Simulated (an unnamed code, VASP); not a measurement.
# Ru (zigzag Ru chain) in two plane-wave programs, part 2 of 2

Aim: how closely do two programs agree when they are given the same cell, functional and k mesh? Of the first pair: The structure shown is the start of the unnamed-code relaxation below; VASP solves that cell, so the two are compared at the walk's first step.

VASP 6.6.1 and the unnamed code.

So far: Starting point; the unnamed code: relaxation, PBE; VASP: single point, PBE, start cell, pair 1.

## (4) Comparison

Known differences besides the potentials themselves: VASP starts from the moments at which the unnamed code ended; the data sets hold 32 valence electrons in the unnamed code (on its default PAW (the set named soft_2) files) and 28 in VASP; the cutoff is 420 eV in the unnamed code and 400 eV in VASP. Total energies have different zeros and are not compared.

Forces (eV/Å; atoms numbered as in POSCAR):

| atom | unnamed code x, y, z | VASP x, y, z |
| --- | --- | --- |
| Ru1 | 1.346, 0.000, 0.000 | 2.525, 0.000, 0.000 |
| Ru2 | -1.346, 0.000, 0.000 | -2.525, 0.000, 0.000 |

The forces differ by 681 meV/Å r.m.s., which is 46.7 % of the r.m.s. force of 1.458 eV/Å (both taken over all components). At the cell compared the moments add up to 5.70 μB in the unnamed code and 0.20 μB in VASP, so unlike magnetic states are compared.

## (5) What the set-up changes

Further runs change the set-up of one program: the unnamed code's method, potentials or start, or VASP's data sets, cutoff or form of LDA. The table gives that difference for each run.

| run | r.m.s. force difference (meV/Å) |
| --- | --- |
| as above | 681 |
| VASP with the data sets Ru_sv and a cutoff of 520 eV | 26 |

## (6) the unnamed code: relaxation, PBE

This run makes the geometry at which the two programs are then compared. The cell compared in this pair holds 244.36 Å³, against 330.66 Å³ for the pair before.

The structure compared here is the end of the unnamed-code relaxation.

This is the run of step 2 again, met here at its other cell.

## (7) VASP: single point, PBE, cell relaxed in part, pair 2

The same cell, functional, mesh and smearing now go to VASP, with its own data sets.

Contents of INCAR:

```
SYSTEM = Ru
PREC = Accurate
ENCUT = 500
EDIFF = 1E-06
NELM = 200
ISMEAR = -1
SIGMA = 0.05
LREAL = .FALSE.
ALGO = Normal
GGA = PE
NBANDS = 22
ISPIN = 2
MAGMOM = 0.52 0.52
LASPH = .TRUE.
LMAXMIX = 4
LORBIT = 11
LWAVE = .FALSE.
LCHARG = .FALSE.
ISIF = 2
GGA_COMPAT = .FALSE.
```

Contents of POSCAR:

```
Ru
1.0
    9.0000000000      0.0000000000      0.0000000000
    0.0000000000      7.5000000000      0.0000000000
    0.0000000000      0.0000000000      3.6201400185
Ru
2
Direct
    0.4297964069      0.5000000000      1.0000000000
    0.5702035931      0.5000000000      0.5000000000
```

Contents of KPOINTS:

```
Automatic mesh
0
Gamma
1 1 17
0 0 0
```

The projector-augmented-wave data sets are Ru_pv (PBE family, release 64).

Command:

```bash
$ mpirun -np 1 vasp_std
```

Numbers of over 12 decimals in the logs are rounded to 6 here.

The log of the run:

```text
[... set-up lines as in an earlier step ...]
 entering main loop
       N       E                     dE             d eps       ncg     rms          rms(c)
DAV:   1     0.145320500594E+03    0.14532E+03   -0.14666E+04  1080   0.928E+02
DAV:   2    -0.590208614901E+01   -0.15122E+03   -0.14319E+03   924   0.238E+02
DAV:   3    -0.123065216891E+02   -0.64044E+01   -0.61464E+01   960   0.407E+01
DAV:   4    -0.124181006527E+02   -0.11158E+00   -0.11141E+00  1008   0.490E+00
[...]
DAV:  16    -0.116342315658E+02   -0.10154E-04   -0.15860E-05   754   0.219E-02    0.499E-03
DAV:  17    -0.116342371605E+02   -0.55947E-05   -0.97932E-06   678   0.180E-02    0.194E-03
DAV:  18    -0.116342378086E+02   -0.64809E-06   -0.44840E-06   666   0.118E-02
   1 F= -.11634238E+02 E0= -.11621131E+02  d E =-.262134E-01  mag=     1.4953
```

Hardware: 1 MPI rank of AMD EPYC 9R14 (Zen 4), shared host.

OUTCAR, selected parts (step 7):

```text
  Total        0.0709249     -0.3238061      0.3080445      0.0000000      0.0000000      0.0000000
  in kB        0.4650288     -2.1230804      2.0197371      0.0000000      0.0000000      0.0000000
  external PRESSURE =       0.1205618 kB  Pullay stress =       0.0000000 kB

 POSITION                                       TOTAL-FORCE (eV/Angst)
 -----------------------------------------------------------------------------------
      3.86817      3.75000      0.00000        -0.163231      0.000000      0.000000
      5.13183      3.75000      1.81007         0.163231      0.000000      0.000000
 -----------------------------------------------------------------------------------
    total drift:                                0.000000     -0.000000      0.000000

  FREE ENERGIE OF THE ION-ELECTRON SYSTEM (eV)
  ---------------------------------------------------
  free  energy   TOTEN  =       -11.6342378086 eV

  energy  without entropy=      -11.6080244383  energy(sigma->0) =      -11.62113112

 magnetization (x)
# of ion       s       p       d       tot
------------------------------------------
    1        0.047   0.004   0.590   0.641
    2        0.047   0.004   0.590   0.641
--------------------------------------------------
tot          0.095   0.007   1.180   1.282

[... 1 part as in an earlier step ...]

[... 2 further parts left out ...]
[key lines of the parts left out:]
E-fermi :  -2.2823
```

## (8) Differences

What differs besides the data sets and the points named for the pairs above, as far as they apply: the data sets hold 32 valence electrons in the unnamed code (on its default PAW (the set named soft_2) files) and 28 in VASP; the cutoff is 420 eV in the unnamed code and 500 eV in VASP; the unnamed code's pressure holds a Pulay correction, VASP's none; site moments are counted in spheres of each program's own size. Total energies have different zeros and are not compared.

Both answers:

| quantity | unnamed code | VASP | difference |
| --- | --- | --- | --- |
| pressure (GPa) | -0.09 | 0.01 | -0.10 |
| total moment (μB) | 1.52 | 1.50 | +0.02 |
| moment on Ru1 (μB) | 0.52 | 0.64 | -0.12 |
| moment on Ru2 (μB) | 0.52 | 0.64 | -0.12 |

Forces (eV/Å; atoms numbered as in POSCAR):

| atom | unnamed code x, y, z | VASP x, y, z |
| --- | --- | --- |
| Ru1 | -0.003, 0.000, 0.000 | -0.163, 0.000, 0.000 |
| Ru2 | 0.003, 0.000, 0.000 | 0.163, 0.000, 0.000 |

The forces differ by 92 meV/Å r.m.s., where the r.m.s. force is 0.002 eV/Å in the unnamed code and 0.094 eV/Å in VASP: the atoms lie near their places of rest in the unnamed code, so a percentage would say little (all taken over all components).

## (9) Outcome

| Property | Result |
| --- | --- |
| r.m.s. force difference (single point, PBE, start cell, pair 1) | 47 % of the r.m.s. force |
| r.m.s. force difference (single point, PBE, cell relaxed in part, pair 2) | 92 meV/Å |

The r.m.s. force difference is 47 % of the r.m.s. force (single point, PBE, start cell, pair 1), beyond the 3 % picked in this series as the mark of a large difference. The data sets hold unlike numbers of valence electrons (32 in the unnamed code and 28 in VASP), so part of the differences may come from the potentials. The single point, PBE, start cell, pair 1 pair compares unlike magnetic states, so its differences don't measure the programs. Single point, PBE, start cell, pair 1, VASP with the data sets Ru_sv and a cutoff of 520 eV: r.m.s. force difference goes from 681 to 26 meV/Å. What causes the difference of the single point, PBE, cell relaxed in part, pair 2 pair stays open here. Such differences can come from data sets, numerical settings and the points named under the comparisons, not from the functional's error against experiment.

[Lines on the potential files, build, host, timing and source positions are cut from VASP's logs without a mark.]

[Logs are printed without paths, hosts, clocks, repeated set-up lines and the standing remarks that a program may print on its own settings, such as how far it seeks lower states.]

[Hosts, paths, dates, database ids (printed as entryN), source tags and the programs' standing remarks are cut or masked in the printed files.]

[VASP runs that did not converge can be left out without a line of their own.]
